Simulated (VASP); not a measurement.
Output of a VASP run:

### OSZICAR
```
...
DAV:   2    -0.183762444053E+02    0.47012E-03   -0.33851E-01  1320   0.472E+00    0.679E-01
DAV:   3    -0.183661166827E+02    0.10128E-01   -0.15579E-02  1348   0.773E-01    0.464E-01
DAV:   4    -0.183606367857E+02    0.54799E-02   -0.80507E-03  1340   0.612E-01    0.743E-02
DAV:   5    -0.183606291883E+02    0.75974E-05   -0.18703E-03  1372   0.332E-01    0.594E-02
DAV:   6    -0.183606260471E+02    0.31413E-05   -0.11323E-04  1472   0.845E-02    0.436E-02
DAV:   7    -0.183606149764E+02    0.11071E-04   -0.35383E-05  1012   0.438E-02    0.106E-02
DAV:   8    -0.183606443069E+02   -0.29331E-04   -0.18361E-05   804   0.223E-02    0.150E-02
DAV:   9    -0.183607085808E+02   -0.64274E-04   -0.10149E-05   712   0.183E-02    0.567E-03
DAV:  10    -0.183607723613E+02   -0.63780E-04   -0.11825E-05   800   0.130E-02    0.290E-03
DAV:  11    -0.183607996666E+02   -0.27305E-04   -0.14691E-06   640   0.696E-03    0.218E-03
DAV:  12    -0.183608215589E+02   -0.21892E-04   -0.16832E-06   644   0.493E-03    0.147E-03
DAV:  13    -0.183608317979E+02   -0.10239E-04   -0.79569E-07   604   0.396E-03    0.113E-03
DAV:  14    -0.183608359844E+02   -0.41865E-05   -0.25191E-07   556   0.224E-03
   9 F= -.18360836E+02 E0= -.18360836E+02  d E =-.825982E-02
       N       E                     dE             d eps       ncg     rms          rms(c)
DAV:   1    -0.184184525915E+02   -0.57621E-01   -0.28431E+01  1088   0.298E+01    0.299E+00
DAV:   2    -0.184150268563E+02    0.34257E-02   -0.13098E+00  1304   0.929E+00    0.136E+00
DAV:   3    -0.183770079505E+02    0.38019E-01   -0.68356E-02  1400   0.168E+00    0.931E-01
DAV:   4    -0.183550651598E+02    0.21943E-01   -0.34455E-02  1232   0.116E+00    0.152E-01
DAV:   5    -0.183551055628E+02   -0.40403E-04   -0.69788E-03  1356   0.596E-01    0.122E-01
DAV:   6    -0.183550449050E+02    0.60658E-04   -0.39545E-04  1600   0.151E-01    0.858E-02
DAV:   7    -0.183548578807E+02    0.18702E-03   -0.17983E-04  1024   0.925E-02    0.146E-02
DAV:   8    -0.183548584633E+02   -0.58259E-06   -0.51177E-05  1052   0.455E-02
  10 F= -.18354858E+02 E0= -.18354858E+02  d E =-.228230E-02
       N       E                     dE             d eps       ncg     rms          rms(c)
DAV:   1    -0.184021555920E+02   -0.47298E-01   -0.14885E+01  1064   0.211E+01    0.203E+00
DAV:   2    -0.183931163285E+02    0.90393E-02   -0.66521E-01  1224   0.701E+00    0.964E-01
DAV:   3    -0.183700474893E+02    0.23069E-01   -0.36026E-02  1288   0.117E+00    0.638E-01
DAV:   4    -0.183603327150E+02    0.97148E-02   -0.15390E-02  1216   0.805E-01    0.120E-01
DAV:   5    -0.183603489619E+02   -0.16247E-04   -0.37067E-03  1300   0.471E-01    0.736E-02
DAV:   6    -0.183604881021E+02   -0.13914E-03   -0.39257E-04  1476   0.138E-01    0.752E-02
DAV:   7    -0.183605814281E+02   -0.93326E-04   -0.13397E-05   760   0.310E-02    0.515E-02
DAV:   8    -0.183609830037E+02   -0.40158E-03   -0.15323E-04   936   0.734E-02    0.224E-02
DAV:   9    -0.183611258073E+02   -0.14280E-03   -0.25528E-05   856   0.342E-02    0.118E-02
DAV:  10    -0.183612571124E+02   -0.13131E-03   -0.18916E-05   832   0.153E-02    0.346E-03
DAV:  11    -0.183613758680E+02   -0.11876E-03   -0.25018E-05   836   0.142E-02    0.321E-03
DAV:  12    -0.183614096846E+02   -0.33817E-04   -0.38152E-06   728   0.686E-03    0.311E-03
DAV:  13    -0.183614278478E+02   -0.18163E-04   -0.21926E-06   656   0.623E-03    0.721E-04
DAV:  14    -0.183614372878E+02   -0.94400E-05   -0.17520E-06   692   0.366E-03
  11 F= -.18361437E+02 E0= -.18361437E+02  d E =-.886112E-02
```

**OUTCAR**
```
------------------------ aborting loop because EDIFF is reached ----------------------------------------
  FORCE on cell =-STRESS in cart. coord.  units (eV):
  Direction    XX          YY          ZZ          XY          YZ          ZX
  --------------------------------------------------------------------------------------
  Total        0.0318655      0.0318655      0.2407537     -0.0000000      0.0000000      0.0000000
  in kB        0.1216084      0.1216084      0.9187885     -0.0000000      0.0000000      0.0000000
  external PRESSURE =       0.3873351 kB  Pullay stress =       0.0000000 kB
  volume of cell :      419.82
      direct lattice vectors                 reciprocal lattice vectors
     4.434855499  0.000000000  0.000000000     0.225486490  0.130184689 -0.000000000
    -2.217427749  3.840697427 -0.000000000    -0.000000000  0.260369378 -0.000000000
     0.000000000  0.000000000 24.647818597    -0.000000000  0.000000000  0.040571542
 POSITION                                       TOTAL-FORCE (eV/Angst)
 -----------------------------------------------------------------------------------
     -0.00000      2.56047     10.27480        -0.000000     -0.000000     -0.026235
      0.00000      0.00000     14.37302         0.000000      0.000000      0.026235
      0.00000      0.00000      8.56181        -0.000000     -0.000000     -0.026244
      2.21743      1.28023     12.32391         0.000000      0.000000      0.000000
     -0.00000      2.56047     16.08601         0.000000      0.000000      0.026244
 -----------------------------------------------------------------------------------
    total drift:                                0.002370     -0.001368      0.000717
  FREE ENERGIE OF THE ION-ELECTRON SYSTEM (eV)
  ---------------------------------------------------
  free  energy   TOTEN  =       -18.3614372878 eV

  energy  without entropy=      -18.3614372878  energy(sigma->0) =      -18.36143729

 reached required accuracy - stopping structural energy minimisation
```
(Selected blocks of OUTCAR.)

### POSCAR
```
Bi2Te3 monolayer
1
    4.4479920443     0.0000000000     0.0000000000
   -2.2239960222     3.8520738253     0.0000000000
    0.0000000000     0.0000000000    24.5024467251
Bi Te
2 3
Direct
  0.3333330000   0.6666670000   0.4135800000
  0.0000000000   0.0000000000   0.5864200000
  0.0000000000   0.0000000000   0.3401240000
  0.6666670000   0.3333330000   0.5000000000
  0.3333330000   0.6666670000   0.6598760000
```

Task: Reconstruct the remaining input files.

Result: This is not unique; one that fits is the input of the run itself, PBE GGA, plane waves, VASP's PBE PAW potentials (set 64).

**INCAR**
```
# general
SYSTEM   =  Bi2Te3 monolayer
PREC     =  Normal
ENCUT    =  400
LREAL    =  .FALSE.
LASPH    =  .TRUE.

# electronic loop
EDIFF    =  1E-5
NELM     =  100
NELMIN   =  4
ALGO     =  Normal
LMAXMIX  =  4

# smearing
ISMEAR   =  0
SIGMA    =  0.05

# functional
GGA      =  PE

# ions
IBRION   =  2
NSW      =  50
ISIF     =  4
EDIFFG   =  -0.03

# output
LWAVE    =  .TRUE.
LCHARG   =  .FALSE.
```

### KPOINTS
```
Regular mesh
0
gamma
 12 12 1
```

POTCAR, in this order: Bi_d Te (PBE.64 set). Program: vasp_std.

The cell is a sheet with vacuum, built from Bi2Te3 (tetradymite).
